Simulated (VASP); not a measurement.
A convergence study with VASP on CeO₂ (space group no. 225 when undisturbed): a few settings are varied, all else stays as given below, so the limit is that of these other settings. One atom is moved off its site, so that forces are finite.

```xyz
3
Lattice="0.0000 2.6915 2.6915 2.6915 0.0000 2.6915 2.6915 2.6915 0.0000" Properties=species:S:1:pos:R:3 pbc="T T T"
Ce     0.0000     0.0000     0.0500
O      1.3457     1.3457     1.3457
O      4.0372     4.0372     4.0372
```

Calculation: PBE GGA, VASP's PBE PAW potentials (set 64) (plane waves; VASP 6.6.1). The last row used: 400 eV cut-off, 8×8×8 Γ-centred mesh, Fermi-Dirac smearing of 0.010 eV, potentials Ce O.

```tsv
setting	pressure (GPa)	irreducible k-points
NBANDS = 12	3.68	59
NBANDS = 13	3.70	59
NBANDS = 14	3.67	59
NBANDS = 15	3.72	59
NBANDS = 16	3.68	59
NBANDS = 18	3.68	59
NBANDS = 22	3.66	59
NBANDS = 28	3.68	59
NBANDS = 44	3.62	59
```

The pressure shows no steady trend with the number of bands: it scatters between 3.62 and 3.72 GPa, so differences of this size between rows shouldn't be read as convergence.

VASP warned of too few bands at NBANDS = 12.

Left out are rungs that failed or repeat a setting and relaxations that didn't move; long series are thinned to 24 rows.

The structure is a typed CeO2 crystal (space group no. 225). The cell was not relaxed at this level, it is distorted from the ideal structure. The run is not spin-polarised, so no magnetic state was tried.
